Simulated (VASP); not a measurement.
OSZICAR of a VASP run on CsBr (CsCl type):

### OSZICAR
```
...
RMM:   5    -0.618415315168E+02   -0.55096E-04   -0.72917E-05   875   0.487E-02
RMM:   6    -0.618415320486E+02   -0.53181E-06    0.36125E-05   870   0.974E-03
RMM:   7    -0.618415316828E+02    0.36582E-06    0.43855E-05   823   0.263E-03
RMM:   8    -0.618415316380E+02    0.44788E-07    0.43706E-05   709   0.140E-03
RMM:   9    -0.618415316460E+02   -0.79888E-08    0.42686E-05   589   0.117E-03
RMM:  10    -0.618415316823E+02   -0.36320E-07    0.20539E-05   520   0.114E-03
RMM:  11    -0.618415318160E+02   -0.13370E-06    0.46707E-05   514   0.114E-03
RMM:  12    -0.618415323584E+02   -0.54239E-06    0.48828E-04   508   0.115E-03
 Linear response G [H, r] |phi>, progress :
  Direction:   2
       N       E                     dE             d eps       ncg     rms
RMM:   1    -0.697808422171E+02   -0.69781E+02    0.16773E+02   970   0.806E+01
RMM:   2    -0.676153077412E+02    0.21655E+01   -0.41218E+00   846   0.149E+01
RMM:   3    -0.676790558136E+02   -0.63748E-01   -0.85152E-02   857   0.166E+00
RMM:   4    -0.676800351440E+02   -0.97933E-03   -0.34441E-03   882   0.300E-01
RMM:   5    -0.676800732736E+02   -0.38130E-04   -0.18609E-04   892   0.499E-02
RMM:   6    -0.676800744450E+02   -0.11714E-05   -0.41815E-05   890   0.991E-03
RMM:   7    -0.676800747469E+02   -0.30188E-06   -0.38871E-05   855   0.263E-03
RMM:   8    -0.676800747368E+02    0.10072E-07   -0.38572E-05   727   0.136E-03
RMM:   9    -0.676800747560E+02   -0.19208E-07   -0.37562E-05   610   0.115E-03
RMM:  10    -0.676800747164E+02    0.39589E-07   -0.30788E-05   544   0.112E-03
RMM:  11    -0.676800746437E+02    0.72717E-07   -0.47208E-05   548   0.112E-03
RMM:  12    -0.676800744283E+02    0.21544E-06   -0.62956E-05   541   0.113E-03
 Linear response G [H, r] |phi>, progress :
  Direction:   3
       N       E                     dE             d eps       ncg     rms
RMM:   1    -0.774452104944E+02   -0.77445E+02    0.11722E+02   930   0.801E+01
RMM:   2    -0.766333163887E+02    0.81189E+00   -0.39014E+00   820   0.144E+01
RMM:   3    -0.767006662648E+02   -0.67350E-01   -0.71129E-02   841   0.153E+00
RMM:   4    -0.767013510366E+02   -0.68477E-03   -0.21943E-03   870   0.250E-01
RMM:   5    -0.767013834771E+02   -0.32440E-04   -0.73189E-05   881   0.390E-02
RMM:   6    -0.767013841078E+02   -0.63077E-06    0.11612E-06   883   0.821E-03
RMM:   7    -0.767013841121E+02   -0.43157E-08    0.40863E-06   813   0.229E-03
RMM:   8    -0.767013841085E+02    0.36704E-08    0.43865E-06   682   0.130E-03
RMM:   9    -0.767013841763E+02   -0.67822E-07    0.36130E-06   580   0.115E-03
RMM:  10    -0.767013842439E+02   -0.67572E-07   -0.34541E-06   531   0.112E-03
RMM:  11    -0.767013842353E+02    0.85432E-08   -0.21123E-05   521   0.113E-03
RMM:  12    -0.767013842429E+02   -0.75324E-08    0.76692E-06   518   0.112E-03
 Linear response to external field (no local field effect), progress :
  Direction:   1
       N       E                     dE             d eps       ncg     rms          rms(c)
RMM:   1    -0.412535159809E+00   -0.41254E+00   -0.10541E+00   952   0.322E+00
RMM:   2    -0.411352396810E+00    0.11828E-02   -0.89001E-03   848   0.551E-01
RMM:   3    -0.411421926165E+00   -0.69529E-04   -0.12034E-04   845   0.472E-02
RMM:   4    -0.411423520564E+00   -0.15944E-05   -0.25748E-06   863   0.630E-03
RMM:   5    -0.411423551795E+00   -0.31232E-07   -0.37200E-08   767   0.968E-04
RMM:   6    -0.411423552765E+00   -0.96937E-09    0.66271E-08   597   0.220E-04
 Linear response to external field (no local field effect), progress :
  Direction:   2
       N       E                     dE             d eps       ncg     rms          rms(c)
RMM:   1    -0.508031934873E+00   -0.50803E+00   -0.13680E+00   948   0.345E+00
RMM:   2    -0.506649830878E+00    0.13821E-02   -0.11623E-02   859   0.622E-01
RMM:   3    -0.506732122469E+00   -0.82292E-04   -0.16268E-04   856   0.542E-02
RMM:   4    -0.506733963089E+00   -0.18406E-05   -0.39249E-06   884   0.749E-03
RMM:   5    -0.506733999039E+00   -0.35950E-07   -0.22211E-07   792   0.117E-03
RMM:   6    -0.506734001064E+00   -0.20249E-08   -0.89992E-08   628   0.243E-04
 Linear response to external field (no local field effect), progress :
  Direction:   3
       N       E                     dE             d eps       ncg     rms          rms(c)
RMM:   1    -0.707449890577E+00   -0.70745E+00   -0.21545E+00   917   0.386E+00
RMM:   2    -0.707192670265E+00    0.25722E-03   -0.15486E-02   832   0.609E-01
RMM:   3    -0.707316162592E+00   -0.12349E-03   -0.21459E-04   846   0.564E-02
RMM:   4    -0.707318638793E+00   -0.24762E-05   -0.50354E-06   861   0.772E-03
RMM:   5    -0.707318690594E+00   -0.51801E-07   -0.21907E-07   756   0.122E-03
RMM:   6    -0.707318691910E+00   -0.13159E-08   -0.29159E-08   595   0.271E-04
 Linear response to external field, progress :
  Direction:   1
       N       E                     dE             d eps       ncg     rms          rms(c)
RMM:   1    -0.542727501682E+00   -0.54273E+00   -0.15261E+00  1874   0.351E+00
RMM:   2    -0.541730421577E+00    0.99708E-03   -0.12043E-02  1681   0.594E-01    0.147E+00
RMM:   3    -0.488721206349E+00    0.53009E-01   -0.78850E-02  1624   0.144E+00    0.711E-01
RMM:   4    -0.498328696406E+00   -0.96075E-02   -0.58214E-02  1627   0.121E+00    0.166E-01
RMM:   5    -0.509539004099E+00   -0.11210E-01   -0.12863E-03  1705   0.248E-01    0.180E-02
RMM:   6    -0.509490088894E+00    0.48915E-04   -0.47055E-05  1719   0.302E-02    0.129E-02
RMM:   7    -0.509639939935E+00   -0.14985E-03   -0.20077E-06  1700   0.843E-03    0.370E-03
RMM:   8    -0.509717158467E+00   -0.77219E-04   -0.10236E-07  1779   0.234E-03    0.839E-04
RMM:   9    -0.509715007830E+00    0.21506E-05    0.39450E-08  1720   0.531E-04    0.683E-05
RMM:  10    -0.509712088722E+00    0.29191E-05    0.34458E-08  1560   0.197E-04    0.362E-05
RMM:  11    -0.509712488367E+00   -0.39965E-06   -0.78999E-09   905   0.105E-04    0.169E-05
RMM:  12    -0.509712494840E+00   -0.64724E-08    0.47684E-08   824   0.106E-04    0.299E-06
 Linear response to external field, progress :
  Direction:   2
       N       E                     dE             d eps       ncg     rms          rms(c)
RMM:   1    -0.542636077644E+00   -0.54264E+00   -0.15252E+00  1878   0.351E+00
RMM:   2    -0.541729122176E+00    0.90696E-03   -0.11981E-02  1679   0.592E-01    0.147E+00
RMM:   3    -0.488726413285E+00    0.53003E-01   -0.78962E-02  1625   0.144E+00    0.711E-01
RMM:   4    -0.498323095337E+00   -0.95967E-02   -0.58104E-02  1624   0.121E+00    0.166E-01
RMM:   5    -0.509529153122E+00   -0.11206E-01   -0.12836E-03  1710   0.247E-01    0.179E-02
RMM:   6    -0.509491257897E+00    0.37895E-04   -0.46781E-05  1717   0.298E-02    0.129E-02
RMM:   7    -0.509642596699E+00   -0.15134E-03   -0.21236E-06  1701   0.844E-03    0.363E-03
RMM:   8    -0.509717462526E+00   -0.74866E-04   -0.19662E-07  1782   0.228E-03    0.859E-04
RMM:   9    -0.509715163982E+00    0.22985E-05   -0.73190E-08  1715   0.522E-04    0.658E-05
RMM:  10    -0.509712380523E+00    0.27835E-05   -0.65349E-08  1550   0.188E-04    0.296E-05
RMM:  11    -0.509712638284E+00   -0.25776E-06   -0.50812E-08   908   0.965E-05    0.166E-05
RMM:  12    -0.509712651207E+00   -0.12922E-07   -0.63119E-08   834   0.971E-05    0.271E-06
 Linear response to external field, progress :
  Direction:   3
       N       E                     dE             d eps       ncg     rms          rms(c)
RMM:   1    -0.542653456054E+00   -0.54265E+00   -0.15254E+00  1878   0.351E+00
RMM:   2    -0.541731129478E+00    0.92233E-03   -0.11941E-02  1679   0.592E-01    0.147E+00
RMM:   3    -0.488722217062E+00    0.53009E-01   -0.78908E-02  1623   0.144E+00    0.711E-01
RMM:   4    -0.498327911313E+00   -0.96057E-02   -0.58208E-02  1626   0.121E+00    0.166E-01
RMM:   5    -0.509536003904E+00   -0.11208E-01   -0.12947E-03  1708   0.248E-01    0.179E-02
RMM:   6    -0.509491370441E+00    0.44633E-04   -0.49676E-05  1720   0.303E-02    0.128E-02
RMM:   7    -0.509639837282E+00   -0.14847E-03   -0.23810E-06  1699   0.842E-03    0.381E-03
RMM:   8    -0.509717462744E+00   -0.77625E-04   -0.24493E-07  1774   0.241E-03    0.882E-04
RMM:   9    -0.509715344330E+00    0.21184E-05   -0.76465E-08  1713   0.538E-04    0.649E-05
RMM:  10    -0.509712363459E+00    0.29809E-05   -0.58812E-08  1554   0.191E-04    0.289E-05
RMM:  11    -0.509712646264E+00   -0.28280E-06   -0.64713E-08   908   0.983E-05    0.158E-05
RMM:  12    -0.509712646025E+00    0.23838E-09   -0.69491E-08   817   0.976E-05    0.214E-06
```

Task: Which electronic solver shows in the log?

Result: It is RMM-DIIS, which VASP uses here for the linear response (LEPSILON = .TRUE.). It doesn't tell the ground state's solver: the INCAR had ALGO = Normal, which is blocked Davidson.

Task: Can the final energy be trusted as converged?

Result: Yes, the ground state reached self-consistency, but its lines are in the part cut from the log. The energies in the lines shown belong to the linear response and aren't total energies of the crystal. It stopped with EDIFF = 1E-8, NELM = 100 (LDA (Ceperley-Alder, Perdew-Zunger), plane waves, VASP's LDA PAW potentials (set 64)).

The compound is CsBr in the CsCl type structure. It was relaxed first, which changed the volume by -10 %.
